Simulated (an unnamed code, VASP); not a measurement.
**Cross-check of ZnSi3C3O between VASP and the unnamed code**

One calculation is typed for both programs; each brings its own data sets. How far apart do they land? The cell is generated by rule, not measured, and may not be a known phase. The cell is taken from a series of runs on this material, whose earlier steps may have relaxed, scaled, displaced or heated it; both programs get it as it stands.

Main program and level: unnamed code; plane waves, with VASP 6.6.1 beside it; PBEsol.

The structure was built from a prototype and need not be the compound's stable phase.

**1. The structure**

It takes space group P3m1 (No. 156, trigonal). The conventional cell has a = 3.122 Å, b = 3.122 Å, c = 10.180 Å, α = 90.00°, β = 90.00°, γ = 120.00°. C has 4 Si at 1.91 Å nearest. C has 1 Si at 1.91 Å and 3 Zn at 1.91 Å nearest. Nearest to O lie 1 Zn at 1.91 Å and 3 Si at 1.91 Å. Si has 1 C at 1.91 Å and 3 O at 1.91 Å nearest. Nearest to Si lie 4 C at 1.91 Å. Farther neighbours and most contacts between anions are not listed.

**2. The unnamed code: single point, PBEsol**

The unnamed code runs on its default PAW (the set named soft_2) files.

A single point takes one fixed geometry, so differences don't come from the geometry; what else differs is listed under the comparison.

File input.yaml:

```yaml
crystal:
  lattice:
    - [3.1225, 0.0, 0.0]
    - [-1.56125, 2.70416, 0.0]
    - [0.0, 0.0, 10.18]
  atoms:
    - { symbol: C, position: [0.666667, 0.333333, 0.4375] }
    - { symbol: C, position: [0.333333, 0.666667, 0.6875] }
    - { symbol: C, position: [0.666667, 0.333333, 0.9375] }
    - { symbol: O, position: [0.333333, 0.666667, 0.1875] }
    - { symbol: Si, position: [0.666667, 0.333333, 0.25] }
    - { symbol: Si, position: [0.333333, 0.666667, 0.5] }
    - { symbol: Si, position: [0.666667, 0.333333, 0.75] }
    - { symbol: Zn, position: [0.333333, 0.666667, 0.0] }
kpoints:
  mp_grid: { grid: [6, 6, 2] }
hamiltonian:
  xc: pbesol
scf:
  occupations: { method: gaussian, width: 0.1 }
output:
  forces: true
  stress: true
  eigenvalues: true
```

On the command line:

```sh
$ dft run input.yaml --threads 8 --pin off --max-ram 14336MiB --backend cpu --events-out ev --progress --plain --runs-dir out
```

Numbers of over 12 decimals in the logs are rounded to 6 here.

What it wrote:

```text
Warning: the atoms were moved onto the symmetric positions of the space group found under crystal.symmetry.tolerance 1.0e-5 (fractional; no operation is sought that the atoms, as they stand in a round, miss by more than twice it, and no atom is moved by as much as it), and the run uses the moved positions. Before a round's move an operation carried an atom to 3.12e-6 Å from where it should land, the largest such dist [...]
Engine: dft, aarch64-unknown-linux-gnu
Pseudopotentials: kind: paw
Pseudopotential: C, paw, valence charge 4, recommended cutoff 420 eV (normal), C.paw
Pseudopotential: O, paw, valence charge 6, recommended cutoff 420 eV (normal), O.paw
Pseudopotential: Si, paw, valence charge 4, recommended cutoff 420 eV (normal), Si.paw
Pseudopotential: Zn, paw, valence charge 12, recommended cutoff 420 eV (normal), Zn.paw
Functional definition: PBEsol
  exchange = pbesol_x
  correlation = pbesol_c
Crystal: 8 atoms, lattice volume = 85.957 Å³
Basis set: ecut = 420 eV, 1655 PW (Γ), exchange–correlation on 48×48×144 points (8 copies of the dense FFT grid, shifted against one another)
Bands: 29, of which v1, the nominal top of the filled ones, is band 21 counted from 1 (20 counted from 0)
Symmetry: 6 space group operations
Space group: P3m1 (ITA 156), of the structure as read, at distance tolerance 4.4e-5 Å
k-points: 14 of 72 (time reversal used)
Non-local potential: C, projectors of the file, l = 0: 2, l = 1: 2, l = 2: 1
Non-local potential: O, projectors of the file, l = 0: 2, l = 1: 2, l = 2: 1
Non-local potential: Si, projectors of the file, l = 0: 2, l = 1: 2, l = 2: 2
Non-local potential: Zn, projectors of the file, l = 0: 2, l = 1: 2, l = 2: 3, l = 3: 1
PAW form: soft (Blöchl's): semilocal exchange-correlation on the pseudo side does not see the compensation charge
PAW frozen core: C, regenerated for the run's functional, and the local potential with it (the file was generated under x = pbe(κ = 0.804, μ = 0.219515), c = pbe(β = 0.066725))
PAW frozen core: O, regenerated for the run's functional, and the local potential with it (the file was generated under x = pbe(κ = 0.804, μ = 0.219515), c = pbe(β = 0.066725))
PAW frozen core: Si, regenerated for the run's functional, and the local potential with it (the file was generated under x = pbe(κ = 0.804, μ = 0.219515), c = pbe(β = 0.066725))
PAW frozen core: Zn, regenerated for the run's functional, and the local potential with it (the file was generated under x = pbe(κ = 0.804, μ = 0.219515), c = pbe(β = 0.066725))
PAW one-centre angular grid: C, 110 points (default); XC on 64 Gauss nodes
PAW one-centre angular grid: O, 110 points (default); XC on 64 Gauss nodes
PAW one-centre angular grid: Si, 110 points (default); XC on 64 Gauss nodes
PAW one-centre angular grid: Zn, 590 points (default); XC on 64 Gauss nodes
Initial density: superposition of atomic densities (neutral atoms: chi_scale 0, normalization atom), corrected by the library's trained network
Initial wavefunctions: pseudopotential atomic-orbital guess
Functional: x = pbesol(κ = 0.804, μ = 0.123457), c = pbesol(β = 0.046)
SCF iter   1: F=—  HF=-6443.578172 eV  |F-HF|=—  |Δ(HF+E_count)|=         —  Δρ=1.57e-2  dr2=4.73e-1  ethr=1.77e-3  ⟨swp⟩=6.1  Hψ=2082  notcnv=0  defer=4
preconditioner: auto → Kerker (q_TF=auto, 2.421 Å⁻¹)  [metal: Δε(μ)=0.080 eV  Ē_g=11.552 eV  σ=0.100 eV  W_gap=0.43  n_scr=24 (ndim 8)  ℏωp=26.0 eV  f_vac=0.000  D(μ)=3.01/eV (n_scr^D=26)]
SCF iter   2: F=—  HF=-6443.527932 eV  |F-HF|=—  |Δ(HF+E_count)|=   5.02e-2  Δρ=6.13e-3  dr2=7.70e-2  ethr=1.13e-3  ⟨swp⟩=1.9  Hψ=549  notcnv=0  defer=11
SCF iter   3: F=—  HF=-6443.514630 eV  |F-HF|=—  |Δ(HF+E_count)|=   1.33e-2  Δρ=2.17e-3  dr2=6.43e-3  ethr=1.83e-4  ⟨swp⟩=2.1  Hψ=649  notcnv=0  defer=13
SCF iter   4: F=—  HF=-6443.513376 eV  |F-HF|=—  |Δ(HF+E_count)|=   1.25e-3  Δρ=6.82e-4  dr2=2.10e-3  ethr=1.53e-5  ⟨swp⟩=2.6  Hψ=624  notcnv=0  defer=5
automatic band count: iteration 4 solves 28 bands in place of 29: the levels show a gap, and the empty bands left out lie too high to hold charge; the band table lists the bands solved (type scf.n_extra_bands for more)
SCF iter   5: F=—  HF=-6443.513269 eV  |F-HF|=—  |Δ(HF+E_count)|=   1.07e-4  Δρ=2.47e-4  dr2=3.46e-4  ethr=5.01e-6  ⟨swp⟩=1.0  Hψ=373  notcnv=0  defer=5
SCF iter   6: F=—  HF=-6443.513238 eV  |F-HF|=—  |Δ(HF+E_count)|=   3.09e-5  Δρ=2.25e-4  dr2=1.56e-4  ethr=8.25e-7  ⟨swp⟩=2.1  Hψ=603  notcnv=0  defer=5
SCF iter   7: F=—  HF=-6443.513229 eV  |F-HF|=—  |Δ(HF+E_count)|=   9.78e-6  Δρ=1.72e-4  dr2=6.01e-5  ethr=3.71e-7  ⟨swp⟩=2.0  Hψ=463  notcnv=0  defer=5
SCF iter   8: F=—  HF=-6443.513288 eV  |F-HF|=—  |Δ(HF+E_count)|=   5.91e-5  Δρ=3.40e-5  dr2=8.73e-6  ethr=1.43e-7  ⟨swp⟩=2.1  Hψ=498  notcnv=0  defer=12
SCF iter   9: F=—  HF=-6443.513287 eV  |F-HF|=—  |Δ(HF+E_count)|=   1.26e-6  Δρ=1.06e-5  dr2=5.12e-7  ethr=2.08e-8  ⟨swp⟩=1.9  Hψ=405  notcnv=0  defer=12
SCF iter  10: F=-6443.513286 eV  HF=-6443.513286 eV  |F-HF|=4.51e-8  |Δ(HF+E_count)|=   3.08e-8  Δρ=3.27e-6  dr2=5.44e-8  ethr=2.38e-10  ⟨swp⟩=9.4  Hψ=1700  notcnv=0
SCF 1 converged in 10 iterations: F = -6443.513286 eV  dr2 = 5.44e-8
  greatest PAW one-centre occupation: 0.986 electrons in one spin orbital (limit 2), on the Zn atom at site 7 (counted from 0), in its partial waves of l = 2
SCF converged after 10 iterations
Free energy (F): -6443.513286 eV
Harris-Foulkes:  -6443.513286 eV  (|F-HF|=4.51e-8)
Internal energy: -6443.492909 eV  (E = F + TS)
E sigma→0 (E₀):  -6443.503098 eV
Entropy (-TS):   -0.020377 eV (-2.547 meV/atom)
Fermi energy:    10.789605 eV
--- Per-component energies (eV) ---
  E_band       = 118.711675
  E_kinetic    = 705.936542
  E_local      = -3291.864390  (includes V_loc(G=0)·N_el)
  E_nonlocal   = 813.539791
  E_hartree    = 1405.599553
  E_xc         = -522.085040
  E_vxc        = -473.048131  (∫ρ·V_xc dr)
  E_paw        = -3718.298949  (= ΣΔE_a)
  E_vpaw       = -447.050682  (= ΣTr[D̂ρ^β])
  E_aug_tail   = 0.002022  (compensation charges beyond the density's cutoff)
  E_ewald      = -1837.313064
  E_core_change = 0.990626  (= ΣΔE_core)
  E_smearing   = -0.020377  (= −TS)
  E_closure    = 0.000000  (closes the sum)
  Σ components = -6443.513286   (vs F -6443.513286, Δ=0.00e0)
--- Forces (eV/Å), atoms counted from 1 ---
  atom   1  C     -0.00000000     0.00000000    -1.13352812
  atom   2  C     -0.00000000    -0.00000000    -0.91971898
  atom   3  C     -0.00000000    -0.00000000    -1.70523958
  atom   4  O      0.00000000     0.00000000     3.32332691
  atom   5  Si     0.00000000    -0.00000000     0.29316230
  atom   6  Si     0.00000000    -0.00000000     0.89925813
  atom   7  Si     0.00000000     0.00000000     1.16754720
  atom   8  Zn    -0.00000000    -0.00000000    -1.92469885
  max |Σ_I F_I| component: 1.09e-4 eV/Å
--- Stress (GPa, compression-positive) ---
        3.808532       0.000000       0.000000
        0.000000       3.808532       0.000000
        0.000000       0.000000       2.757526
  P = ⅓ Tr σ = 3.4582 GPa (34.582 kbar)
--- Band table (eV; the first three rows and the last of 14) ---
  k-point 0: bands = [... 17 lower, 9.0013, 9.0013, 9.1062, 12.3778, 12.3778, 13.7832, 14.9175, 14.9175, ... 3 higher]
  k-point 1: bands = [... 17 lower, 9.0053, 9.0053, 9.7322, 12.3773, 12.3773, 13.8061, 14.5864, 14.9044, ... 3 higher]
  k-point 2: bands = [... 17 lower, 8.5355, 8.6334, 9.7337, 10.8054, 11.8698, 13.2375, 14.0099, 15.2135, ... 3 higher]
  k-point 13: bands = [... 17 lower, 5.9161, 7.4567, 7.5101, 8.2742, 11.2024, 12.9393, 13.7689, 13.8958, ... 3 higher]
```

It took 0.72 s on 8 threads of Arm Neoverse V2, shared host; peak memory 0.41 GiB.

The run ends at a pressure of 3.46 GPa, with forces up to 3.3 eV/Å.

**3. VASP: single point, PBEsol**

The same cell, functional, mesh and smearing now go to VASP, with its own data sets.

Lines of VASP's logs that name or quote its potential files are left out.

File INCAR:

```
SYSTEM = ZnSi3C3O
PREC = Accurate
ENCUT = 600
EDIFF = 1E-06
NELM = 120
ISMEAR = 0
SIGMA = 0.1
LREAL = .FALSE.
ALGO = Normal
GGA = PS
NBANDS = 29
LORBIT = 11
LWAVE = .FALSE.
LCHARG = .FALSE.
ISIF = 2
LASPH = .TRUE.
GGA_COMPAT = .FALSE.
KPAR = 2
```

File POSCAR:

```
ZnSi3C3O
1.0
    3.1225000000      0.0000000000      0.0000000000
   -1.5612500000      2.7041600000      0.0000000000
    0.0000000000      0.0000000000     10.1800000000
C O Si Zn
3 1 3 1
Direct
    0.6666663333      0.3333336667      0.4375000000
    0.3333330000      0.6666670000      0.6875000000
    0.6666663333      0.3333336667      0.9375000000
    0.3333330000      0.6666670000      0.1875000000
    0.6666663333      0.3333336667      0.2500000000
    0.3333330000      0.6666670000      0.5000000000
    0.6666663333      0.3333336667      0.7500000000
    0.3333330000      0.6666670000      0.0000000000
```

File KPOINTS:

```
Automatic mesh
0
Gamma
6 6 2
0 0 0
```

PAW data sets: C, O, Si and Zn (PBE family, release 64).

On the command line:

```sh
$ mpirun -np 2 vasp_std
```

What it wrote:

```text
[banner, memory and clock lines left out]
running    2 mpi-ranks, on    1 nodes
 distrk:  each k-point on    1 cores,    2 groups
 distr:  one band on    1 cores,    1 groups

 POSCAR found type information on POSCAR C O SiZn
 POSCAR found :  4 types and       8 ions
|                                                                             |
|               ----> ADVICE to this user running VASP <----                  |
|                                                                             |
|     You enforced a specific xc type in the INCAR file but a different       |
|     [... a line on the potential file left out ...]
|     I HOPE YOU KNOW WHAT YOU ARE DOING!                                     |
|                                                                             |

 LDA part: xc-table for (Slater+PW92), standard interpolation
 POSCAR, INCAR and KPOINTS ok, starting setup
 FFT: planning ... GRIDC
 FFT: planning ... GRID_SOFT
 FFT: planning ... GRID
 WAVECAR not read
 entering main loop
       N       E                     dE             d eps       ncg     rms          rms(c)
DAV:   1     0.291439637024E+03    0.29144E+03   -0.21335E+04   812   0.172E+03
DAV:   2    -0.214245656380E+02   -0.31286E+03   -0.29590E+03   838   0.379E+02
DAV:   3    -0.591609750229E+02   -0.37736E+02   -0.36954E+02   995   0.122E+02
DAV:   4    -0.604395985018E+02   -0.12786E+01   -0.12718E+01  1032   0.217E+01
DAV:   5    -0.604607176164E+02   -0.21119E-01   -0.21091E-01  1062   0.308E+00    0.196E+01
DAV:   6    -0.539615786613E+02    0.64991E+01   -0.46985E+01  1247   0.544E+01    0.876E+00
DAV:   7    -0.530923337234E+02    0.86924E+00   -0.20853E+01  1215   0.374E+01    0.875E+00
DAV:   8    -0.527483780036E+02    0.34396E+00   -0.43579E+00  1219   0.217E+01    0.323E+00
DAV:   9    -0.527307607242E+02    0.17617E-01   -0.33708E-01  1032   0.472E+00    0.156E+00
DAV:  10    -0.527181565292E+02    0.12604E-01   -0.54871E-02  1248   0.304E+00    0.402E-01
DAV:  11    -0.527168754944E+02    0.12810E-02   -0.16447E-02  1265   0.183E+00    0.357E-01
DAV:  12    -0.527163374525E+02    0.53804E-03   -0.76925E-03  1264   0.100E+00    0.223E-01
DAV:  13    -0.527156378322E+02    0.69962E-03   -0.23512E-03  1214   0.520E-01    0.650E-02
DAV:  14    -0.527156077994E+02    0.30033E-04   -0.25295E-04   991   0.137E-01    0.303E-02
DAV:  15    -0.527156127030E+02   -0.49035E-05   -0.29485E-05  1003   0.393E-02    0.323E-02
DAV:  16    -0.527156013937E+02    0.11309E-04   -0.18571E-05  1099   0.502E-02    0.368E-03
DAV:  17    -0.527156016731E+02   -0.27944E-06   -0.25786E-06   758   0.132E-02
   1 F= -.52715602E+02 E0= -.52705462E+02  d E =-.202793E-01
```

OUTCAR, selected parts (step 3):

```text
ion  position               nearest neighbor table
   1  0.667  0.333  0.438-   5 1.91   6 1.91   6 1.91   6 1.91
   2  0.333  0.667  0.688-   6 1.91   7 1.91   7 1.91   7 1.91
   3  0.667  0.333  0.938-   7 1.91   8 1.91   8 1.91   8 1.91
   4  0.333  0.667  0.188-   8 1.91   5 1.91   5 1.91   5 1.91
   5  0.667  0.333  0.250-   1 1.91   4 1.91   4 1.91   4 1.91   6 3.12   6 3.12   6 3.12
   6  0.333  0.667  0.500-   2 1.91   1 1.91   1 1.91   1 1.91   7 3.12   5 3.12   7 3.12   5 3.12
                             5 3.12   7 3.12
   7  0.667  0.333  0.750-   3 1.91   2 1.91   2 1.91   2 1.91   6 3.12   6 3.12   6 3.12
   8  0.333  0.667  0.000-   4 1.91   3 1.91   3 1.91   3 1.91

  LATTYP: Found a hexagonal cell.
 ALAT       =     3.1225000000
 C/A-ratio  =     3.2602081665

 Subroutine GETGRP returns: Found  6 space group operations
 (whereof  6 operations were pure point group operations)

The static configuration has the point symmetry C_3v.

 Found     14 irreducible k-points:

   k-points           NKPTS =     14   k-points in BZ     NKDIM =     14   number of bands    NBANDS=     29

   dimension x,y,z NGX =    28 NGY =   28 NGZ =   84
   dimension x,y,z NGXF=    56 NGYF=   56 NGZF=  168

   ENCUT  =  600.0 eV  44.10 Ry    6.64 a.u.   6.24  6.24 20.33*2*pi/ulx,y,z

   NELECT =      42.0000    total number of electrons

 k-points in reciprocal lattice and weights: Automatic mesh
   0.00000000  0.00000000  0.00000000       0.014
   0.16666667  0.00000000  0.00000000       0.083
   0.33333333 -0.00000000  0.00000000       0.083
   0.50000000  0.00000000  0.00000000       0.042
   0.16666667  0.16666667  0.00000000       0.083
   0.33333333  0.16666667  0.00000000       0.167
   0.33333333  0.33333333  0.00000000       0.028
   0.00000000  0.00000000  0.50000000       0.014
   0.16666667  0.00000000  0.50000000       0.083
[...]
0.33333333  0.16666667  0.50000000       0.167
   0.33333333  0.33333333  0.50000000       0.028

 average (electrostatic) potential at core
       1 -47.4207       2 -46.3470       3 -46.1586       4 -71.1957       5 -83.7577
       6 -82.1592       7 -81.1836       8 -31.0458

 E-fermi :   8.1303

 k-point     1 :       0.0000    0.0000    0.0000
  band No.  band energies     occupation
    ...
     16       5.1707      2.00000
     17       5.8874      2.00000
     18       6.3467      2.00000
     19       6.3467      2.00000
     20       6.4426      2.00000
     21       9.7215      0.00000
     22       9.7215      0.00000
     23      11.1405      0.00000
     24      12.2552      0.00000
     25      12.2552      0.00000
    ...

 k-point     2 :       0.1667    0.0000    0.0000
  band No.  band energies     occupation
    ...
     17       4.6190      2.00000
     18       5.8805      2.00000
     19       5.9760      2.00000
     20       7.0734      2.00000
     21       8.1457      0.82761
     22       9.2126      0.00000
     23      10.5794      0.00000
     24      11.3559      0.00000
     25      12.5622      0.00000
     26      12.7408      0.00000
    ...

 k-point     3 :       0.3333   -0.0000    0.0000
  band No.  band energies     occupation
    ...
     17       3.7944      2.00000
     18       4.8754      2.00000
     19       5.1213      2.00000
     20       5.8905      2.00000
     21       7.7694      2.00000
     22       8.2594      0.06785
     23       9.7733      0.00000
     24       9.8630      0.00000
     25      11.2143      0.00000
     26      12.3045      0.00000
    ...

  Total        2.2577293      2.2577220      1.7914969      0.0000000     -0.0000000      0.0000000
  in kB       42.0823356     42.0822010     33.3921228      0.0000000     -0.0000000      0.0000000
  external PRESSURE =      39.1855531 kB  Pullay stress =       0.0000000 kB

  energy-cutoff  :      600.00
  volume of cell :       85.96
      direct lattice vectors                 reciprocal lattice vectors
     3.122500000  0.000000000  0.000000000     0.320256205  0.184900302  0.000000000
    -1.561250000  2.704160000  0.000000000     0.000000000  0.369800604  0.000000000
     0.000000000  0.000000000 10.180000000     0.000000000  0.000000000  0.098231827

 POSITION                                       TOTAL-FORCE (eV/Angst)
 -----------------------------------------------------------------------------------
      1.56125      0.90139      4.45375         0.000000     -0.000000     -1.119520
     -0.00000      1.80277      6.99875         0.000000     -0.000000     -0.910557
      1.56125      0.90139      9.54375         0.000000     -0.000000     -1.734533
     -0.00000      1.80277      1.90875        -0.000000      0.000000      3.366248
      1.56125      0.90139      2.54500         0.000000     -0.000000      0.304149
     -0.00000      1.80277      5.09000         0.000000     -0.000000      0.889146
      1.56125      0.90139      7.63500         0.000000     -0.000000      1.161298
     -0.00000      1.80277      0.00000         0.000000     -0.000000     -1.956232
 -----------------------------------------------------------------------------------
    total drift:                                0.003551     -0.002254      0.000125

  FREE ENERGIE OF THE ION-ELECTRON SYSTEM (eV)
  ---------------------------------------------------
  free  energy   TOTEN  =       -52.7156016731 eV

  energy  without entropy=      -52.6953223689  energy(sigma->0) =      -52.70546202

 total charge
# of ion       s       p       d       tot
------------------------------------------
    1        0.831   1.648   0.000   2.479
    2        0.832   1.656   0.000   2.488
    3        0.870   1.514   0.000   2.384
    4        1.616   3.419   0.000   5.036
    5        0.755   0.746   0.000   1.502
    6        0.711   0.939   0.000   1.649
    7        0.709   0.935   0.000   1.644
    8        0.670   0.766   9.825  11.261
--------------------------------------------------
tot          6.995  11.623   9.825  28.443

[... 3 further parts left out ...]
```

The run ends at a pressure of 3.92 GPa, with forces up to 3.4 eV/Å.

**4. Comparison**

Known differences besides the potentials themselves: the cutoff is 420 eV in the unnamed code and 600 eV in VASP; the unnamed code makes its cores anew for this functional, VASP keeps those of its PBE data sets. Total energies have different zeros and are not compared.

Compared:

```
      quantity  unnamed  VASP  difference
pressure (GPa)    3.46  3.92       -0.46
```

Forces (eV/Å; atoms numbered as in POSCAR):

```
atom       unnamed x, y, z          VASP x, y, z
  C1  0.000, 0.000, -1.134  0.000, 0.000, -1.120
  C2  0.000, 0.000, -0.920  0.000, 0.000, -0.911
  C3  0.000, 0.000, -1.705  0.000, 0.000, -1.735
  O4   0.000, 0.000, 3.323   0.000, 0.000, 3.366
 Si5   0.000, 0.000, 0.293   0.000, 0.000, 0.304
 Si6   0.000, 0.000, 0.899   0.000, 0.000, 0.889
 Si7   0.000, 0.000, 1.168   0.000, 0.000, 1.161
 Zn8  0.000, 0.000, -1.925  0.000, 0.000, -1.956
```

The forces differ by 13 meV/Å r.m.s., which is 1.4 % of the r.m.s. force of 0.968 eV/Å (both taken over all components).

**5. What came out**

| Item | Value |
| --- | --- |
| r.m.s. force difference (single point, PBEsol) | 1.4 % of the r.m.s. force |

**Reading.** The r.m.s. force difference is 1.4 % of the r.m.s. force (single point, PBEsol), within the 3 % picked in this series as the mark of a large difference. Such differences can come from data sets, numerical settings and the points named under the comparisons, not from the functional's error against experiment.

[Lines on the potential files, build, host, timing and source positions are cut from VASP's logs without a mark.]

[Logs are printed without paths, hosts, clocks, repeated set-up lines and the standing remarks that a program may print on its own settings, such as how far it seeks lower states.]

[Hosts, paths, dates, database ids (printed as entryN), source tags and the programs' standing remarks are cut or masked in the printed files.]

[VASP runs that did not converge can be left out without a line of their own.]
